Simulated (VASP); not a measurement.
## SnSe (space group Fm-3m): computed properties

These are r2SCAN+rVV10, VASP's PBE PAW potentials (set 64) (plane waves; VASP) values and carry that method's errors.

```
Property                                                                          Result
-----------------------------------------------  ---------------------------------------
space group                                                                  Fm-3m (225)
cell                                             a = b = c = 5.987 Å, α = β = γ = 90.00°
volume per atom                                                            26.83 Å³/atom
band gap (over mesh and band path)                                               0.05 eV
smallest direct gap (over mesh and band path)                                    0.05 eV
band-edge character without spin-orbit coupling       direct, L-W at 0.11 to L-W at 0.11
band gap with spin-orbit coupling                                                0.31 eV
density                                                                       6.12 g/cm³
```

```
SnSe
1.0
    0.00000     2.99360     2.99360
    2.99360     0.00000     2.99360
    2.99360     2.99360     0.00000
Sn Se
1 1
Cartesian
  0.00000   0.00000   0.00000
  2.99360   2.99360   2.99360
```

Unless said otherwise, spin-orbit coupling is left out, though it shifts the bands of the heavy elements here. Without it, the inverted bands cross on the line L-W near L, so the 0.05 eV is only what the finite spacing of k-points leaves of that crossing, not a true gap. Spin-orbit coupling opens the real gap.

The structure comes from a measured SnSe entry (Fm-3m) of the Crystallography Open Database, whose conditions weren't checked. It was relaxed first. Symmetry was kept, so distortions that lower it aren't found.
